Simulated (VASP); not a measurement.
# Zn2As: a set of VASP runs, part 2 of 3

How do the results for Zn2As move with the method? The cell is generated by rule, not measured, and may not be a known phase.

VASP 6.6.1, plane waves and PAW; the level of theory is named at each step.

So far, pressure (GPa): step 2 (relaxation of the start cell) -0.0426; step 3 (reference run) -0.0234.

## (4) Relaxing cell and atoms (PW91 + SOC, through ASE)

This step: PW91, spin-orbit coupling, spin-polarised from a ferromagnetic start; plane waves and PAW (Zn, As); invented cell (VASP 6.6.1).

Properties are meant for the cell that this level of theory prefers, so cell and atoms are relaxed first (ISIF = 3) until forces and stress are small; EDIFFG sets the threshold. PW91 is the forerunner of PBE and gives much the same. Spin-orbit coupling needs spinors and the noncollinear program, where each band holds one electron.

File run.py:

```python
import numpy as np
from ase.calculators.vasp import Vasp
from ase import Atoms

atoms = Atoms(['Zn', 'Zn', 'As'],
              cell=[[2.34097093, 1.3515602, 2.97463424], [-2.34097093, 1.3515602, 2.97463424], [0.0, -2.70312038, 2.97463424]],
              scaled_positions=[[0.78832532, 0.78832532, 0.78832532], [0.21167468, 0.21167468, 0.21167468], [0.5, 0.5, 0.5]],
              pbc=True)

calc = Vasp(
    pp='PBE',
    prec='Accurate',
    encut=400,
    ediff=1e-06,
    nelm=100,
    ismear=-1,
    sigma=0.02,
    lreal=False,
    algo='Normal',
    gga='91',
    lnoncollinear=True,
    nbands=40,
    gga_compat=False,
    lasph=True,
    lsorbit=True,
    lorbmom=True,
    isym=-1,
    lorbit=11,
    lwave=False,
    lcharg=False,
    ibrion=2,
    nsw=60,
    isif=3,
    ediffg=-0.01,
    pp_version='64',
    setups={'Zn': '', 'As': ''},
    kpts=(5, 5, 5),
    gamma=True,
    txt='vasp.out',
    custom={'MAGMOM': '0.289 0.289 0.289 0.289 0.289 0.289 0 0 0'},
)
atoms.calc = calc

print("energy (eV):", round(atoms.get_potential_energy(), 6))
print("Fermi level (eV):", round(calc.get_fermi_level(), 4))
print("forces (eV/A):")
print(np.round(atoms.get_forces(), 4))
print("stress (GPa, Voigt, tension positive):", np.round(atoms.get_stress() * 160.21766, 3))
print("cell (A, degrees):", np.round(atoms.cell.cellpar(), 4))
print("volume (A^3):", round(atoms.get_volume(), 4))
print("positions:")
print(np.round(atoms.get_scaled_positions(), 5))
```

PAW data sets: Zn and As (PBE family, release 64).

On the command line:

```bash
export ASE_VASP_COMMAND="mpirun -np 1 vasp_ncl"
python run.py
```

What it wrote:

```text
energy (eV): -6.789671
Fermi level (eV): 3.3705
forces (eV/A):
[[-0.     -0.     -0.0633]
 [ 0.      0.      0.0633]
 [ 0.     -0.      0.    ]]
stress (GPa, Voigt, tension positive): [ 0.492  0.492 -3.024 -0.    -0.    -0.   ]
cell (A, degrees): [ 4.0194  4.0194  4.0194 71.2423 71.2423 71.2423]
volume (A^3): 56.4698
positions:
[[0.78833 0.78833 0.78833]
 [0.21167 0.21167 0.21167]
 [0.5     0.5     0.5    ]]
```

It took 10 min on 1 MPI rank of AMD EPYC 7R43, shared host; peak memory 0.38 GiB.

The INCAR that ASE wrote:

```
ENCUT = 400.000000
SIGMA = 0.020000
EDIFF = 1.00e-06
EDIFFG = -1.00e-02
ALGO = Normal
GGA = 91
PREC = Accurate
IBRION = 2
ISIF = 3
ISMEAR = -1
ISYM = -1
LORBIT = 11
NBANDS = 40
NELM = 100
NSW = 60
LASPH = .TRUE.
LCHARG = .FALSE.
LWAVE = .FALSE.
LSORBIT = .TRUE.
LNONCOLLINEAR = .TRUE.
GGA_COMPAT = .FALSE.
LORBMOM = .TRUE.
LREAL = .FALSE.
MAGMOM = 0.289 0.289 0.289 0.289 0.289 0.289 0 0 0  # <Custom ASE key>
```

The KPOINTS that ASE wrote:

```
KPOINTS created by Atomic Simulation Environment
0
Gamma
5 5 5
0 0 0
```

VASP's own log, vasp.out:

```text
[banner, memory and clock lines left out]
running    1 mpi-ranks, on    1 nodes
[...]
|                                                                             |
|               ----> ADVICE to this user running VASP <----                  |
|                                                                             |
|     You enforced a specific xc type in the INCAR file but a different       |
|     [... a line on the potential file left out ...]
|     I HOPE YOU KNOW WHAT YOU ARE DOING!                                     |
|                                                                             |

 LDA part: xc-table for (Slater(with rela. corr.)+CA(PZ))
 , standard interpolation
 POSCAR, INCAR and KPOINTS ok, starting setup
[...]
entering main loop
       N       E                     dE             d eps       ncg     rms          rms(c)
DAV:   1     0.177665428003E+03    0.17767E+03   -0.11503E+04 10008   0.159E+03
DAV:   2     0.890918177847E+01   -0.16876E+03   -0.16224E+03 10048   0.356E+02
DAV:   3    -0.678400078020E+01   -0.15693E+02   -0.15427E+02 11544   0.112E+02
DAV:   4    -0.714379594583E+01   -0.35980E+00   -0.35931E+00 11112   0.169E+01
[...]
DAV:  12    -0.679216593147E+01   -0.95740E-05   -0.44882E-05 13568   0.107E-01    0.157E-02
DAV:  13    -0.679216809186E+01   -0.21604E-05   -0.87587E-06 11256   0.333E-02    0.649E-03
DAV:  14    -0.679216845043E+01   -0.35858E-06   -0.31272E-06 12816   0.273E-02
 soft stop encountered!  aborting job ...
   1 F= -.67921685E+01 E0= -.67896708E+01  d E =-.679217E+01  mag=     0.0142     0.0142     0.0145
[...]
deleting file STOPCAR
```

The run was stopped at its time limit, by a STOPCAR file.

More ranks or a longer limit would be the way on.

## (5) Total energy, forces and stress (PBEsol, cell strained), changed input

This step: PBEsol, spin-polarised from an antiferromagnetic start; plane waves and PAW (Zn_sv_GW, As_GW); invented cell (VASP 6.6.1).

A single point gives energy, forces and stress at these settings. PBEsol restores the gradient expansion of exchange and is tuned for the cells of solids. Some settings are moved from the usual, to see what they do.

File INCAR:

```
SYSTEM = Zn2As
PREC = Accurate
ENCUT = 530
EDIFF = 1E-06
NELM = 100
ISMEAR = 1
SIGMA = 0.1
LREAL = Auto
ALGO = Normal
GGA = PS
ISPIN = 2
MAGMOM = 0.5 -0.5 0
LORBIT = 11
LWAVE = .FALSE.
LCHARG = .FALSE.
ISIF = 2
```

File POSCAR:

```
Zn2As
1.0
    2.3001800000      1.4248410000      3.0388520000
   -2.3397820000      1.4011910000      3.0807630000
   -0.0402830000     -2.6101800000      2.9617330000
Zn As
2 1
Direct
    0.7883253210      0.7883253210      0.7883253210
    0.2116746790      0.2116746790      0.2116746790
    0.5000000000      0.5000000000      0.5000000000
```

File KPOINTS:

```
Automatic mesh
0
Gamma
4 4 4
0 0 0
```

PAW data sets: Zn_sv_GW and As_GW (PBE family, release 64).

On the command line:

```bash
mpirun -np 1 vasp_std
```

What it wrote:

```text
[banner, memory and clock lines left out]
running    1 mpi-ranks, on    1 nodes
 distrk:  each k-point on    1 cores,    1 groups
 distr:  one band on    1 cores,    1 groups

 POSCAR found type information on POSCAR ZnAs
 POSCAR found :  2 types and       3 ions
|                                                                             |
|               ----> ADVICE to this user running VASP <----                  |
|                                                                             |
|     You have a (more or less) 'small supercell' and for smaller cells       |
|     it is recommended to use the reciprocal-space projection scheme!        |
|     The real-space optimization is not efficient for small cells and it     |
|     is also less accurate ...                                               |
|     Therefore, set LREAL=.FALSE. in the INCAR file.                         |
|                                                                             |

 [... a notice as in an earlier step ...]

 LDA part: xc-table for (Slater+PW92), standard interpolation
 POSCAR, INCAR and KPOINTS ok, starting setup
 FFT: planning ... GRIDC
 FFT: planning ... GRID_SOFT
 FFT: planning ... GRID
 WAVECAR not read
 entering main loop
       N       E                     dE             d eps       ncg     rms          rms(c)
DAV:   1     0.693948537674E+03    0.69395E+03   -0.28682E+04  5936   0.784E+03
DAV:   2     0.608603641701E+02   -0.63309E+03   -0.61916E+03  6688   0.164E+03
DAV:   3    -0.537333320428E+01   -0.66234E+02   -0.65220E+02  7575   0.663E+02
DAV:   4    -0.830568057024E+01   -0.29323E+01   -0.29059E+01  7397   0.947E+01
DAV:   5    -0.848489942694E+01   -0.17922E+00   -0.17905E+00  6624   0.221E+01    0.646E+00
DAV:   6    -0.816462026530E+01    0.32028E+00   -0.28273E+00  6832   0.163E+02    0.249E+00
DAV:   7    -0.814388740208E+01    0.20733E-01   -0.59560E-01  6400   0.547E+01    0.771E-01
DAV:   8    -0.813776120389E+01    0.61262E-02   -0.16314E-02  7768   0.574E+00    0.341E-01
DAV:   9    -0.813551669330E+01    0.22445E-02   -0.70203E-03  7776   0.390E+00    0.190E-01
DAV:  10    -0.813619542870E+01   -0.67874E-03   -0.70096E-04  7712   0.158E+00    0.396E-02
DAV:  11    -0.813617639486E+01    0.19034E-04   -0.16758E-04  6048   0.770E-01    0.166E-02
DAV:  12    -0.813618513965E+01   -0.87448E-05   -0.31616E-05  7112   0.209E-01    0.611E-03
DAV:  13    -0.813618401410E+01    0.11256E-05   -0.17318E-06  3000   0.737E-02    0.176E-03
DAV:  14    -0.813618393737E+01    0.76729E-07   -0.30673E-06  3944   0.576E-02
   1 F= -.81361839E+01 E0= -.81360100E+01  d E =-.521794E-03  mag=     0.0000
```

The job ended after 5.7 min (1 MPI rank; peak memory 0.22 GiB).

Parts of OUTCAR (step 5):

```text
  LATTYP: Found a triclinic cell.
 ALAT       =     8.0052445153
 B/A-ratio  =     0.5796464480
 C/A-ratio  =     0.7853427709
 COS(alpha) =     0.0000213820
 COS(beta)  =     0.4407420500
 COS(gamma) =     0.8644604181

 Subroutine GETGRP returns: Found  2 space group operations
 (whereof  2 operations were pure point group operations)

The static configuration has the point symmetry S_2 .

 Found     36 irreducible k-points:

   k-points           NKPTS =     36   k-points in BZ     NKDIM =     36   number of bands    NBANDS=     27

   dimension x,y,z NGX =    32 NGY =   32 NGZ =   30
   dimension x,y,z NGXF=    64 NGYF=   64 NGZF=   60

   ENCUT  =  530.0 eV  38.95 Ry    6.24 a.u.   7.64  7.72  7.41*2*pi/ulx,y,z

   NELECT =      45.0000    total number of electrons

 E-fermi :   4.5075

 spin component 1
 k-point     1 :       0.0000    0.0000    0.0000
  band No.  band energies     occupation
    ...
     19      -2.2553      1.00000
     20       2.6469      1.00000
     21       3.7540      1.00000
     22       3.8396      1.00000
     23       4.2216      1.00020
     24       5.8456     -0.00000
     25       6.2803     -0.00000
     26       8.7136      0.00000
     27       9.8367      0.00000

 k-point     2 :       0.2500    0.0000   -0.0000
  band No.  band energies     occupation
    ...
     18      -2.2449      1.00000
     19      -2.2268      1.00000
     20      -0.0652      1.00000
     21       3.0966      1.00000
     22       3.6738      1.00000
     23       4.6374     -0.03470
     24       7.2644      0.00000
     25       7.6028      0.00000
     26       9.3322      0.00000
     27      10.7398      0.00000

 k-point     3 :       0.5000    0.0000   -0.0000
  band No.  band energies     occupation
    ...
     19      -2.2438      1.00000
     20      -1.9348      1.00000
     21       2.7331      1.00000
     22       3.9329      1.00000
     23       3.9932      1.00000
     24       8.5604      0.00000
     25       8.8716      0.00000
     26       9.2882      0.00000
     27      10.7431      0.00000

 k-point     4 :      -0.0000    0.2500    0.0000
  band No.  band energies     occupation
    ...
     18      -2.2447      1.00000
     19      -2.2222      1.00000
     20      -0.0874      1.00000
     21       3.1181      1.00000
     22       3.5963      1.00000
     23       4.6208     -0.03398
     24       7.2689      0.00000
     25       7.6802      0.00000
     26       9.5420      0.00000
     27      10.6738      0.00000

  Total       -2.5355895     -2.3110880     -0.5880454     -0.0771503     -0.5803620      0.1822728
  in kB      -71.9404774    -65.5708548    -16.6841952     -2.1889315    -16.4661976      5.1714976
  external PRESSURE =     -51.3985091 kB  Pullay stress =       0.0000000 kB

  energy-cutoff  :      530.00
  volume of cell :       56.47
      direct lattice vectors                 reciprocal lattice vectors
     2.300180000  1.424841000  3.038852000     0.215890629  0.120519424  0.109150323
    -2.339782000  1.401191000  3.080763000    -0.215193792  0.122807832  0.105303852
    -0.040283000 -2.610180000  2.961733000     0.002330190 -0.251400959  0.116111787

 POSITION                                       TOTAL-FORCE (eV/Angst)
 -----------------------------------------------------------------------------------
     -0.06298      0.17016      7.15906        -0.016986      0.074734     -0.079738
     -0.01691      0.04569      1.92229         0.016986     -0.074734      0.079738
     -0.03994      0.10793      4.54067         0.000000      0.000000     -0.000000
 -----------------------------------------------------------------------------------
    total drift:                                0.000000      0.000000     -0.000000

  FREE ENERGIE OF THE ION-ELECTRON SYSTEM (eV)
  ---------------------------------------------------
  free  energy   TOTEN  =        -8.1361839374 eV

  energy  without entropy=       -8.1356621435  energy(sigma->0) =       -8.13601001

 total charge
# of ion       s       p       d       f       tot
--------------------------------------------------
    1        2.359   6.145   9.423   0.001  17.928
    2        2.359   6.145   9.423   0.001  17.928
    3        1.252   1.409   0.040   0.000   2.700
--------------------------------------------------
tot          5.969  13.700  18.885   0.002  38.557

 magnetization (x)
# of ion       s       p       d       f       tot
--------------------------------------------------
    1        0.000   0.000  -0.000  -0.000  -0.000
    2       -0.000  -0.000   0.000   0.000   0.000
    3        0.000   0.000   0.000   0.000   0.000
--------------------------------------------------
tot          0.000   0.000   0.000   0.000   0.000

[... 11 further parts left out ...]
```

The run converged; its settings lie outside those of the reference runs, so its numbers are set aside.

Settings moved from the usual: k-mesh = 4×4×4 and LREAL = Auto.

(Part 2 of 3 ends here.)

[Lines on the potential files, build, host, timing and source positions are cut from VASP's logs without a mark.]

[Logs are printed without paths, hosts, clocks, repeated set-up lines and the standing remarks that a program may print on its own settings, such as how far it seeks lower states.]

[Hosts, paths, dates, database ids (printed as entryN), source tags and the programs' standing remarks are cut or masked in the printed files.]

[A measured line is paired with the nearest computed mode of its activity, which favours agreement.]

[In band tables of VASP the shares of atoms and orbitals are scaled to a sum of 1 inside the atoms' spheres.]
